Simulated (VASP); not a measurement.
# LaMg3 (Pm-3m) in VASP: further runs

The runs below take LaMg3 through single point, with r2SCAN.

All numbers are computed with VASP 6.6.1; they aren't measurements. Logs are shortened: lines on timing, memory, paths and dates and some standing lists are left out, and cuts for length are marked.

## (1) The cell of the first run

It takes space group Pm-3m (No. 221, cubic). Conventional cell: a = 4.802 Å, b = 4.802 Å, c = 4.802 Å, α = 90.00°, β = 90.00°, γ = 90.00°. Within 4.5 Å of La (site symmetry m-3m) lie 12 Mg at 3.40 Å. Mg (site symmetry 4/mmm) has 4 La at 3.40 Å and 8 Mg at 3.40 Å within 4.5 Å.

## (2) Single point, r2SCAN

Contents of POSCAR:

```
LaMg3
1.0
    4.8024964253      0.0000000000      0.0000000000
    0.0000000000      4.8024964253      0.0000000000
    0.0000000000      0.0000000000      4.8024964253
La Mg
1 3
Direct
    0.0000000000      0.0000000000      0.0000000000
    0.0000000000      0.5000000000      0.5000000000
    0.5000000000      0.0000000000      0.5000000000
    0.5000000000      0.5000000000      0.0000000000
```

Contents of INCAR.step1:

```
SYSTEM = LaMg3
PREC = Accurate
ENCUT = 520
ISMEAR = -1
SIGMA = 0.05
LREAL = .False.
LASPH = .True.
NELM = 60
NBANDS = 16
GGA = PE
ALGO = Normal
EDIFF = 1E-4
LWAVE = .True.
LCHARG = .False.
```

Contents of INCAR.step2:

```
SYSTEM = LaMg3
PREC = Accurate
ENCUT = 520
EDIFF = 1E-6
ISMEAR = -1
SIGMA = 0.05
LREAL = .False.
LASPH = .True.
NELM = 60
ALGO = Normal
ISIF = 2
LWAVE = .False.
LCHARG = .True.
METAGGA = R2SCAN
LMIXTAU = .True.
LELF = .True.
LVHAR = .True.
NBANDS = 16
ISTART = 1
```

Contents of KPOINTS:

```
regular mesh
0
Gamma
  10 10 10
  0 0 0
```

Potentials or basis: VASP PAW PBE potentials, release 64 (La, Mg).

Launch:

```bash
cat potpaw_PBE.64/La/POTCAR potpaw_PBE.64/Mg/POTCAR > POTCAR
cp INCAR.step1 INCAR
mpirun -np 1 vasp_std > vasp.out
cp INCAR.step2 INCAR
mpirun -np 1 vasp_std > vasp.out
```

OUTCAR:

```text
SYSTEM = LaMg3
   PREC = Accurate
   ENCUT = 520
   EDIFF = 1E-6
   ISMEAR = -1
   LREAL = .False.
   LASPH = .True.
   NELM = 60
   ISIF = 2
   METAGGA = R2SCAN
   ISTART = 1

 ion  position               nearest neighbor table
   1  0.000  0.000  0.000-   2 3.40   3 3.40   4 3.40   2 3.40   3 3.40   2 3.40   4 3.40   2 3.40
                             3 3.40   4 3.40   3 3.40   4 3.40
   2  0.000  0.500  0.500-   1 3.40   3 3.40   4 3.40   1 3.40   4 3.40   1 3.40   3 3.40   1 3.40
                             3 3.40   4 3.40   4 3.40   3 3.40
   3  0.500  0.000  0.500-   1 3.40   2 3.40   4 3.40   1 3.40   4 3.40   2 3.40   4 3.40   4 3.40
                             1 3.40   2 3.40   1 3.40   2 3.40
   4  0.500  0.500  0.000-   1 3.40   2 3.40   3 3.40   2 3.40   3 3.40   1 3.40   3 3.40   3 3.40
                             1 3.40   2 3.40   2 3.40   1 3.40

  LATTYP: Found a simple cubic cell.
 ALAT       =     4.8024964253

  Lattice vectors:

 A1 = (   4.8024964253,   0.0000000000,   0.0000000000)
 A2 = (   0.0000000000,   4.8024964253,   0.0000000000)
 A3 = (   0.0000000000,   0.0000000000,   4.8024964253)

Analysis of symmetry for initial positions (statically):
=====================================================================
 Subroutine PRICEL returns:
 Original cell was already a primitive cell.

 Routine SETGRP: Setting up the symmetry group for a
 simple cubic supercell.

 Subroutine GETGRP returns: Found 48 space group operations
 (whereof 48 operations were pure point group operations)
 out of a pool of 48 trial point group operations.

The static configuration has the point symmetry O_h .

Analysis of symmetry for dynamics (positions and initial velocities):
=====================================================================
 Subroutine PRICEL returns:
 Original cell was already a primitive cell.

 Routine SETGRP: Setting up the symmetry group for a
 simple cubic supercell.

 Subroutine GETGRP returns: Found 48 space group operations
 (whereof 48 operations were pure point group operations)
 out of a pool of 48 trial point group operations.

The dynamic configuration has the point symmetry O_h .

 Subroutine INISYM returns: Found 48 space group operations
 (whereof 48 operations are pure point group operations),
 and found     1 'primitive' translations

----------------------------------------------------------------------------------------

                                     Primitive cell
[... 97 lines left out ...]
   EDIFFG = 0.1E-04   stopping-criterion for IOM
   NSW    =      0    number of steps for IOM
   IBRION =     -1    ionic relax: 0-MD 1-quasi-New 2-CG
   NFREE  =      0    steps in history (QN), initial steepest desc. (CG)
   ISIF   =      2    stress and relaxation
   ISYM   =      2    0-nonsym 1-usesym 2-fastsym
   POTIM  = 0.5000    time-step for ionic-motion
   TEBEG  =    0.0;   TEEND  =   0.0 temperature during run
   PSTRESS=    0.0 pullay stress
   NELECT =      17.0000    total number of electrons
   NUPDOWN=      -1.0000    fix difference up-down
   EMIN   =  10.00;   EMAX   =-10.00  energy-range for DOS
   EFERMI =   0.00;   METHOD = LEGACY
   ISMEAR =    -1;   SIGMA  =   0.05  broadening in eV -4-tet -1-fermi 0-gaus
   EFERMI_NEDOS =   21; number of points for ismear=-14 and -15
   IALGO  =     38    algorithm
   IMIX   =      4    mixing-type and parameters
     AMIX     =   0.40;   BMIX     =  1.00
     AMIX_MAG =   1.60;   BMIX_MAG =  1.00
  volume/ion in A,a.u.               =      27.69       186.87
  Fermi-wavevector in a.u.,A,eV,Ry     =   0.876511  1.656366 10.452971  0.768272
  Thomas-Fermi vector in A             =   1.996331
   LORBIT       =      0    0 simple, 1 ext, 2 COOP (PROOUT), +10 PAW based schemes
   METAGGA = R2SCAN    functional components
   LHFCALC =     F    Hartree Fock is set to
   AEXX    =    0.0000 exact exchange contribution
   IVDW    =     0    specifies the selected vdW correction
   LEPSILON=     F    determine dielectric tensor
   LRPA    =     F    only Hartree local field effects (RPA)
 non-spin polarized calculation
  energy-cutoff  :      520.00
  volume of cell :      110.76
 maximum number of plane-waves:      3016
 NGX is ok and might be reduce to    36
   NGX = 17   NGY = 17   NGZ = 17

 number of electron      16.9999996 magnetization

 Free energy of the ion-electron system (eV)
  ---------------------------------------------------
  ext. energy  EPLUGINS =         0.00000000
  ---------------------------------------------------
  free energy    TOTEN  =       -42.32381347 eV

  energy without entropy =      -42.28698658  energy(sigma->0) =      -42.30540003

 E-fermi :   3.8797     XC(G=0):  -9.2853

 val. band max:        3.8771695208   @ k =   0.5000   0.4000   0.4000
 cond. band min:       3.8917797805   @ k =   0.2000   0.1000   0.0000
 fundamental gap:      0.0146102597
 Fermi energy:         3.8796888257

 k-point     1 :       0.0000    0.0000    0.0000
  band No.  band energies     occupation
      1     -29.9553      2.00000
      2     -13.2364      2.00000
      3     -13.2364      2.00000
      4     -13.2364      2.00000
      5      -1.9362      2.00000
      6       2.7324      2.00000
[... 433 lines left out ...]
      3     -13.2404      2.00000
      4     -13.2391      2.00000
      5      -1.0569      2.00000
      6       1.5383      2.00000
[... 8 lines left out ...]
     15       6.2661      0.00000
     16       6.3063      0.00000

 [... further k-points ...]

------------------------ aborting loop because EDIFF is reached ----------------------------------------

  FORCE on cell =-STRESS in cart. coord.  units (eV):
  Direction    XX          YY          ZZ          XY          YZ          ZX
  --------------------------------------------------------------------------------------
  -------------------------------------------------------------------------------------
  Total        0.4031442      0.4031442      0.4031442      0.0000000     -0.0000000      0.0000000
  in kB        5.8313594      5.8313594      5.8313594      0.0000000     -0.0000000      0.0000000
  external PRESSURE =       5.8313594 kB  Pullay stress =       0.0000000 kB

 VOLUME and BASIS-vectors are now :
 -----------------------------------------------------------------------------
  energy-cutoff  :      520.00
  volume of cell :      110.76
      direct lattice vectors                 reciprocal lattice vectors
     4.802496425  0.000000000  0.000000000     0.208225038  0.000000000  0.000000000
     0.000000000  4.802496425  0.000000000     0.000000000  0.208225038  0.000000000
     0.000000000  0.000000000  4.802496425     0.000000000  0.000000000  0.208225038

 POSITION                                       TOTAL-FORCE (eV/Angst)
 -----------------------------------------------------------------------------------
      0.00000      0.00000      0.00000         0.000000      0.000000      0.000000
      0.00000      2.40125      2.40125         0.000000      0.000000      0.000000
      2.40125      0.00000      2.40125         0.000000      0.000000      0.000000
      2.40125      2.40125      0.00000         0.000000      0.000000      0.000000
 -----------------------------------------------------------------------------------
    total drift:                                0.000000      0.000000     -0.000000

  FREE ENERGIE OF THE ION-ELECTRON SYSTEM (eV)
  ---------------------------------------------------
  free  energy   TOTEN  =       -42.3238134728 eV

  energy  without entropy=      -42.2869865780  energy(sigma->0) =      -42.30540003
```

OSZICAR.step1:

```text
N       E                     dE             d eps       ncg     rms          rms(c)
DAV:   1     0.124716032871E+03    0.12472E+03   -0.52540E+03  1792   0.101E+03
DAV:   2     0.576860244624E+01   -0.11895E+03   -0.11262E+03  2360   0.164E+02
DAV:   3    -0.893961251795E+01   -0.14708E+02   -0.14350E+02  2712   0.837E+01
DAV:   4    -0.993290808149E+01   -0.99330E+00   -0.98318E+00  3112   0.200E+01
DAV:   5    -0.996480280256E+01   -0.31895E-01   -0.31818E-01  2408   0.334E+00    0.302E+00
DAV:   6    -0.962388785673E+01    0.34091E+00   -0.13498E+00  3256   0.544E+00    0.166E+00
DAV:   7    -0.959603505564E+01    0.27853E-01   -0.12272E-01  2400   0.179E+00    0.869E-01
DAV:   8    -0.959488099171E+01    0.11541E-02   -0.45294E-02  2960   0.158E+00    0.190E-01
DAV:   9    -0.959479929916E+01    0.81693E-04   -0.40013E-03  2488   0.424E-01    0.492E-02
DAV:  10    -0.959480610359E+01   -0.68044E-05   -0.23724E-04  2432   0.127E-01
   1 F= -.95948061E+01 E0= -.95754434E+01  d E =-.387253E-01
```

It took 3.3 min on 1 thread of Intel Xeon 6975P-C (Granite Rapids), shared host; peak memory 0.3 GiB.

Results:

```yaml
Free_energy: -42.3238 eV
Pressure: 0.6 GPa
Band_gap_on_the_k_mesh: zero (an odd number of electrons rules out a gap without spin polarisation)
```

Levels at points of the mesh, in eV from the Fermi level:
| k point | band 6 | band 7 | band 8 | band 9 | band 10 | band 11 |
| --- | --- | --- | --- | --- | --- | --- |
| (0.00, 0.00, 0.00) | -1.15 | -1.15 | 0.72 | 0.72 | 0.72 | 2.03 |
| (0.50, 0.00, 0.00) | -3.85 | -0.55 | -0.14 | -0.14 | 1.60 | 1.98 |
| (0.50, 0.50, 0.00) | -1.97 | -1.97 | -1.86 | 0.55 | 0.55 | 1.90 |
| (0.50, 0.50, 0.50) | -2.25 | -2.25 | -1.46 | 0.10 | 0.10 | 0.10 |

Caveat: the PAW data sets were made with another functional, which shifts forces and pressure a little; spin-orbit coupling is left out, which moves the levels of the heavy elements.

## (3) Single point, r2SCAN

This run uses another cell than the first one, of 28.26 Å³/atom.

Contents of POSCAR:

```
LaMg3
1.0
    4.8349467098      0.0000000000      0.0000000000
    0.0000000000      4.8349467098      0.0000000000
    0.0000000000      0.0000000000      4.8349467098
La Mg
1 3
Direct
    0.0000000000      0.0000000000      0.0000000000
    0.0000000000      0.5000000000      0.5000000000
    0.5000000000      0.0000000000      0.5000000000
    0.5000000000      0.5000000000      0.0000000000
```

Contents of INCAR.step1:

```
  ALGO = Normal
  EDIFF = 1E-4
  ENCUT = 520
  GGA = PE
  ISMEAR = -1
  LASPH = True
  LCHARG = False
  LREAL = False
  LWAVE = True
  NBANDS = 16
  NELM = 80
  PREC = Accurate
  SIGMA = 0.05
```

Contents of INCAR.step2:

```
  ALGO = Normal
  EDIFF = 1E-6
  ENCUT = 520
  ISIF = 2
  ISMEAR = -1
  ISTART = 1
  LASPH = True
  LCHARG = False
  LMIXTAU = True
  LREAL = False
  LWAVE = False
  METAGGA = R2SCAN
  NBANDS = 16
  NELM = 80
  PREC = Accurate
  SIGMA = 0.05
```

Contents of KPOINTS:

```
k-points
0
Gamma
  10 10 10
```

Potentials or basis: VASP PAW PBE potentials, release 64 (La, Mg).

Launch:

```bash
cat potpaw_PBE.64/La/POTCAR potpaw_PBE.64/Mg/POTCAR > POTCAR
cp INCAR.step1 INCAR
mpirun -np 1 vasp_std > vasp.out
cp INCAR.step2 INCAR
mpirun -np 1 vasp_std > vasp.out
```

Run time: 3.1 min. Hardware: 1 thread of Intel Xeon 6975P-C (Granite Rapids), shared host; peak memory 0.3 GiB.

It converged, with:

* Free energy: -42.3270 eV
* Pressure: -0.1 GPa
* Band gap on the k mesh: zero (an odd number of electrons rules out a gap without spin polarisation)

Levels at points of the mesh, in eV from the Fermi level:
| k point | band 4 | band 5 | band 6 | band 7 | band 8 | band 9 | band 10 | band 11 | band 12 | band 13 |
| --- | --- | --- | --- | --- | --- | --- | --- | --- | --- | --- |
| (0.00, 0.00, 0.00) | -17.17 | -5.76 | -1.12 | -1.12 | 0.70 | 0.70 | 0.70 | 2.00 | 2.00 | 2.00 |
| (0.50, 0.00, 0.00) | -17.16 | -3.97 | -3.82 | -0.52 | -0.12 | -0.12 | 1.55 | 1.94 | 1.94 | 1.96 |
| (0.50, 0.50, 0.00) | -17.15 | -3.48 | -1.98 | -1.98 | -1.84 | 0.55 | 0.55 | 1.87 | 2.02 | 2.02 |
| (0.50, 0.50, 0.50) | -17.24 | -2.23 | -2.23 | -2.23 | -1.43 | 0.07 | 0.07 | 0.07 | 2.33 | 2.33 |

Caveat: the PAW data sets were made with another functional, which shifts forces and pressure a little; spin-orbit coupling is left out, which moves the levels of the heavy elements.

[end of part 1 of 2]
